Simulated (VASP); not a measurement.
These are PBE GGA, VASP's PBE PAW potentials (set 64) (plane waves; VASP 6.6.1) values and carry that method's errors.

VASP input:

### KPOINTS
```
kpoints
0
gamma
  1 1 1
```

**INCAR**
```
LASPH = .True.   ! aspherical one-centre terms
PREC = Normal
ISPIN = 2
ALGO = Fast
ENCUT = 400
ISIF = 2
NELM = 100
NSW = 70   ! most ionic steps
EDIFFG = -0.03   ! ionic stop
LWAVE = .True.
NUPDOWN = 2
MAGMOM = 63*0.0317
NELMIN = 4
ISMEAR = 0   ! Gaussian
IBRION = 2   ! conjugate gradients
LCHARG = .False.
NELECT = 252.0
GGA = PE   ! PBE
ISYM = 0
LORBIT = 10
SIGMA = 0.05
SYSTEM = MgC62
LREAL = Auto
EDIFF = 1E-5   ! SCF stop (eV)
```

POSCAR:
```
MgC62
1
    7.1465551589    -0.0000000000    -0.0000000000
   -0.0000000000     7.1465551589     0.0000000000
    0.0000000000     0.0000000000     7.1465551589
C Mg
62 1
Direct
  0.5000000000   0.0000000000   0.0000000000
  0.6254730000   0.1181960000   0.1308700000
  0.7556170000   0.2434600000   0.0064050000
  0.8699150000   0.3719700000   0.1264870000
  0.7562270000   0.0049440000   0.2430230000
  0.8752980000   0.1257290000   0.3747950000
  0.0000000000   0.0000000000   0.0000000000
  0.1250000000   0.1250000000   0.1250000000
  0.2500000000   0.2500000000   0.0000000000
  0.3794320000   0.3720510000   0.1282680000
  0.5028400000   0.4975830000  -0.0023180000
  0.6317010000   0.6267460000   0.1313120000
  0.7500000000   0.7500000000   0.0000000000
  0.8750000000   0.8750000000   0.1250000000
  0.2500000000   0.0000000000   0.2500000000
  0.3739350000   0.1244830000   0.3732300000
  0.4995170000   0.2434840000   0.2441730000
  0.7532590000   0.5019090000   0.2433830000
  0.8721990000   0.6210870000   0.3687630000
  0.5003260000  -0.0011720000   0.4936670000
  0.6260150000   0.1292550000   0.6195840000
  0.7468760000   0.2519860000   0.4998980000
  0.8750920000   0.3744590000   0.6305330000
  0.7500000000   0.0000000000   0.7500000000
  0.8750000000   0.1250000000   0.8750000000
  0.0000000000   0.5000000000   0.0000000000
  0.1250000000   0.6250000000   0.1250000000
  0.2500000000   0.7500000000   0.0000000000
  0.3750000000   0.8750000000   0.1250000000
  0.0000000000   0.2500000000   0.2500000000
  0.1250000000   0.3750000000   0.3750000000
  0.2550070000   0.5026480000   0.2430370000
  0.3806080000   0.6308850000   0.3680740000
  0.5020030000   0.7483910000   0.2513420000
  0.6250000000   0.8750000000   0.3750000000
  0.0000000000   0.0000000000   0.5000000000
  0.1250000000   0.1250000000   0.6250000000
  0.2486380000   0.2553990000   0.4958250000
  0.3738650000   0.3770740000   0.6251630000
  0.6206790000   0.6236350000   0.6290210000
  0.7465490000   0.7445260000   0.5060370000
  0.8750000000   0.8750000000   0.6250000000
  0.2500000000   0.0000000000   0.7500000000
  0.3750000000   0.1250000000   0.8750000000
  0.4931030000   0.2431380000   0.7513660000
  0.6250000000   0.3750000000   0.8750000000
  0.7552370000   0.5057860000   0.7453730000
  0.8750000000   0.6250000000   0.8750000000
  0.0000000000   0.7500000000   0.2500000000
  0.1250000000   0.8750000000   0.3750000000
  0.0000000000   0.5000000000   0.5000000000
  0.1250000000   0.6250000000   0.6250000000
  0.2500000000   0.7500000000   0.5000000000
  0.3750000000   0.8750000000   0.6250000000
  0.0000000000   0.2500000000   0.7500000000
  0.1250000000   0.3750000000   0.8750000000
  0.2500000000   0.5000000000   0.7500000000
  0.3750000000   0.6250000000   0.8750000000
  0.5000000000   0.7500000000   0.7500000000
  0.6250000000   0.8750000000   0.8750000000
  0.0000000000   0.7500000000   0.7500000000
  0.1250000000   0.8750000000   0.8750000000
  0.4976710000   0.5039030000   0.4948900000
```

POTCAR, in this order: C Mg (PBE.64 set). Program: vasp_gam.

The cell is charged, with a uniform compensating background. The supercell is sampled at Γ alone, which is coarse: total energies, pressure and levels can be off, energies of defects by several tenths of an eV.

Question: What does the run give for the energy per atom (σ→0)?

Answer: 
The energy per atom (σ→0) is -8.422 eV/atom. It belongs to the state with the cell moment held at 2 μB by NUPDOWN; this run doesn't tell whether another spin state lies lower.

**OSZICAR**
```
...
RMM:   4    -0.530593504658E+03   -0.57902E-06   -0.13798E-05   394   0.899E-03
  17 F= -.53059350E+03 E0= -.53059350E+03  d E =-.314909E-02  mag=     2.0000
       N       E                     dE             d eps       ncg     rms          rms(c)
DAV:   1    -0.530593967650E+03   -0.46357E-03   -0.10728E-01   656   0.928E-01    0.643E-02
RMM:   2    -0.530594053505E+03   -0.85855E-04   -0.16043E-03   641   0.113E-01    0.383E-02
RMM:   3    -0.530594052659E+03    0.84623E-06   -0.28829E-04   645   0.439E-02    0.152E-02
RMM:   4    -0.530594057171E+03   -0.45122E-05   -0.62053E-05   516   0.182E-02
  18 F= -.53059406E+03 E0= -.53059406E+03  d E =-.552513E-03  mag=     2.0000
```

The cell is a supercell with a defect, built from C (diamond): Mg_C-vac_C, charge -2.
